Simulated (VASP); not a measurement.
Method: PBE GGA with D4 dispersion, VASP's PBE PAW potentials (set 64) (plane waves; VASP).

VASP input:

**INCAR**
```
EDIFFG=-0.01   # ionic stop
LCHARG=.FALSE.
NSW=30   # most ionic steps
LMAXMIX=4   # l cut-off of mixed one-centre charges
ALGO=Normal   # blocked Davidson
ISIF=4
SIGMA=0.05
LREAL=.FALSE.   # projection in real space or not
IBRION=2   # conjugate gradients
IVDW=13   # D4
ENCUT=520   # plane-wave cut-off (eV)
SYSTEM=PbI2
GGA=PE
ISMEAR=0   # Gaussian
NELM=100
LASPH=.TRUE.
PREC=Accurate
LWAVE=.FALSE.
EDIFF=1E-7
```

**POSCAR**
```
PbI2
1
    2.2953852597    -3.9757240516     0.0000000000
    2.2953852597     3.9757240516    -0.0000000000
    0.0000000000     0.0000000000     7.0466027006
Pb I
1 2
Direct
  0.0000000000   0.0000000000   0.0000000000
  0.3333330000   0.6666670000   0.2718067464
  0.6666670000   0.3333330000   0.7281932536
```

File KPOINTS:
```
Automatic mesh
0
Gamma
6 6 3
0 0 0
```

POTCAR, in this order: Pb_d I (PBE.64 set). Program: vasp_std.

The run wrote:

File OSZICAR:
```
       N       E                     dE             d eps       ncg     rms          rms(c)
DAV:   1     0.231293017462E+03    0.23129E+03   -0.11939E+04   612   0.136E+03
DAV:   2     0.134839375237E+02   -0.21781E+03   -0.21197E+03   688   0.321E+02
DAV:   3    -0.800159683402E+01   -0.21486E+02   -0.21336E+02   780   0.111E+02
DAV:   4    -0.877390131585E+01   -0.77230E+00   -0.77108E+00   826   0.253E+01
DAV:   5    -0.878746286065E+01   -0.13562E-01   -0.13560E-01   760   0.288E+00    0.340E+00
DAV:   6    -0.857719996848E+01    0.21026E+00   -0.55590E-01   776   0.517E+00    0.233E+00
DAV:   7    -0.857218990286E+01    0.50101E-02   -0.18998E-01   738   0.223E+00    0.113E+00
DAV:   8    -0.857524234140E+01   -0.30524E-02   -0.24733E-02   632   0.150E+00    0.213E-01
DAV:   9    -0.857522373357E+01    0.18608E-04   -0.39026E-03   654   0.498E-01    0.935E-02
DAV:  10    -0.857536893271E+01   -0.14520E-03   -0.46385E-04   644   0.172E-01    0.311E-02
DAV:  11    -0.857539550257E+01   -0.26570E-04   -0.65432E-05   716   0.498E-02    0.144E-02
DAV:  12    -0.857539561853E+01   -0.11596E-06   -0.12028E-05   740   0.208E-02    0.432E-03
DAV:  13    -0.857539572809E+01   -0.10956E-06   -0.12709E-06   652   0.685E-03    0.363E-03
DAV:  14    -0.857539571583E+01    0.12264E-07   -0.24336E-07   500   0.344E-03
   1 F= -.95613499E+01 E0= -.95613499E+01  d E =-.956135E+01
       N       E                     dE             d eps       ncg     rms          rms(c)
DAV:   1    -0.857700173775E+01   -0.16060E-02   -0.67119E-02   644   0.138E+00    0.809E-02
DAV:   2    -0.857720040044E+01   -0.19866E-03   -0.29329E-03   660   0.389E-01    0.387E-02
DAV:   3    -0.857717777577E+01    0.22625E-04   -0.66482E-05   822   0.859E-02    0.278E-02
DAV:   4    -0.857716356263E+01    0.14213E-04   -0.18826E-05   820   0.648E-02    0.493E-03
DAV:   5    -0.857716389384E+01   -0.33121E-06   -0.44543E-06   934   0.181E-02    0.493E-03
DAV:   6    -0.857716394023E+01   -0.46383E-07   -0.84614E-08   350   0.249E-03
   2 F= -.95629758E+01 E0= -.95629758E+01  d E =-.162596E-02
       N       E                     dE             d eps       ncg     rms          rms(c)
DAV:   1    -0.857886018161E+01   -0.16963E-02   -0.55806E-01   644   0.398E+00    0.234E-01
DAV:   2    -0.858049726765E+01   -0.16371E-02   -0.24252E-02   660   0.107E+00    0.111E-01
DAV:   3    -0.858030707787E+01    0.19019E-03   -0.54005E-04   774   0.231E-01    0.790E-02
DAV:   4    -0.858018568880E+01    0.12139E-03   -0.15580E-04   798   0.172E-01    0.135E-02
DAV:   5    -0.858018712549E+01   -0.14367E-05   -0.32531E-05   934   0.499E-02    0.141E-02
DAV:   6    -0.858018743379E+01   -0.30830E-06   -0.77317E-07   638   0.728E-03    0.101E-02
DAV:   7    -0.858018820270E+01   -0.76891E-06   -0.11059E-06   618   0.750E-03    0.109E-03
DAV:   8    -0.858018822484E+01   -0.22145E-07   -0.91620E-08   366   0.234E-03
   3 F= -.95655955E+01 E0= -.95655955E+01  d E =-.424561E-02
       N       E                     dE             d eps       ncg     rms          rms(c)
DAV:   1    -0.858035872986E+01   -0.17053E-03   -0.69534E-02   644   0.141E+00    0.822E-02
DAV:   2    -0.858056344068E+01   -0.20471E-03   -0.30505E-03   660   0.393E-01    0.391E-02
DAV:   3    -0.858053985089E+01    0.23590E-04   -0.69315E-05   822   0.873E-02    0.280E-02
DAV:   4    -0.858052529675E+01    0.14554E-04   -0.19245E-05   814   0.642E-02    0.498E-03
DAV:   5    -0.858052562160E+01   -0.32485E-06   -0.44937E-06   932   0.179E-02    0.491E-03
DAV:   6    -0.858052567243E+01   -0.50831E-07   -0.82602E-08   364   0.249E-03
   4 F= -.95657913E+01 E0= -.95657913E+01  d E =-.444142E-02
       N       E                     dE             d eps       ncg     rms          rms(c)
DAV:   1    -0.858092527583E+01   -0.39965E-03   -0.23906E-02   614   0.109E+00    0.102E-01
DAV:   2    -0.858073801656E+01    0.18726E-03   -0.92811E-04   798   0.326E-01    0.582E-02
DAV:   3    -0.858062745413E+01    0.11056E-03   -0.14238E-04   726   0.139E-01    0.271E-02
DAV:   4    -0.858061333438E+01    0.14120E-04   -0.41085E-05   856   0.765E-02    0.507E-03
DAV:   5    -0.858061368527E+01   -0.35089E-06   -0.36908E-06   896   0.169E-02    0.349E-03
DAV:   6    -0.858061380793E+01   -0.12266E-06   -0.14471E-07   412   0.304E-03    0.122E-03
DAV:   7    -0.858061385979E+01   -0.51864E-07   -0.69951E-08   390   0.261E-03
   5 F= -.95659003E+01 E0= -.95659003E+01  d E =-.108980E-03
       N       E                     dE             d eps       ncg     rms          rms(c)
DAV:   1    -0.858348031540E+01   -0.28665E-02   -0.21265E-01   614   0.326E+00    0.306E-01
DAV:   2    -0.858180159744E+01    0.16787E-02   -0.81727E-03   678   0.858E-01    0.172E-01
DAV:   3    -0.858083420801E+01    0.96739E-03   -0.12676E-03   700   0.363E-01    0.817E-02
DAV:   4    -0.858069577110E+01    0.13844E-03   -0.32924E-04   866   0.219E-01    0.160E-02
DAV:   5    -0.858069914175E+01   -0.33707E-05   -0.36589E-05   908   0.513E-02    0.111E-02
DAV:   6    -0.858070027965E+01   -0.11379E-05   -0.12625E-06   644   0.870E-03    0.387E-03
DAV:   7    -0.858070081578E+01   -0.53613E-06   -0.55405E-07   666   0.556E-03    0.110E-03
DAV:   8    -0.858070087886E+01   -0.63079E-07   -0.79788E-08   364   0.192E-03
   6 F= -.95660562E+01 E0= -.95660562E+01  d E =-.264892E-03
```

**OUTCAR**
```
------------------------ aborting loop because EDIFF is reached ----------------------------------------
  Edisp (eV):   -0.98536
  FORCE on cell =-STRESS in cart. coord.  units (eV):
  Direction    XX          YY          ZZ          XY          YZ          ZX
  --------------------------------------------------------------------------------------
  Total      -0.31653    -0.31653    -0.31019     0.00000    -0.00000     0.00000
  in kB      -3.94311    -3.94311    -3.86412     0.00000    -0.00000     0.00000
  external pressure =       -3.92 kB  Pullay stress =        0.00 kB
  volume of cell :      128.61
      direct lattice vectors                 reciprocal lattice vectors
     2.293436578 -3.972348807 -0.000000000     0.218013441 -0.125870115  0.000000000
     2.293436578  3.972348807 -0.000000000     0.218013441  0.125870115  0.000000000
     0.000000000  0.000000000  7.058582522     0.000000000  0.000000000  0.141671504
  FREE ENERGIE OF THE ION-ELECTRON SYSTEM (eV)
  ---------------------------------------------------
  free  energy   TOTEN  =        -9.5660561729 eV

  energy  without entropy=       -9.5660561729  energy(sigma->0) =       -9.56605617

 reached required accuracy - stopping structural energy minimisation
```
(Selected blocks of OUTCAR.)

CONTCAR:
```
PbI2
   1.00000000000000
     2.2934365775189427   -3.9723488066989452   -0.0000000000000000
     2.2934365775189427    3.9723488066989452   -0.0000000000000000
     0.0000000000000000    0.0000000000000000    7.0585825220359908
  Pb              I
     1     2
Direct
     1.0000000000000000    0.0000000000000000    0.0000000000000000
     0.3333330000000032    0.6666669999999968    0.2667878537014729
     0.6666669999999968    0.3333330000000032    0.7332121462985272
```

The compound is PbI2 in the 1T layered structure. This cell is one point of a volume scan, at 1.03 of the reference volume. Symmetry was kept, so distortions that lower it aren't found.
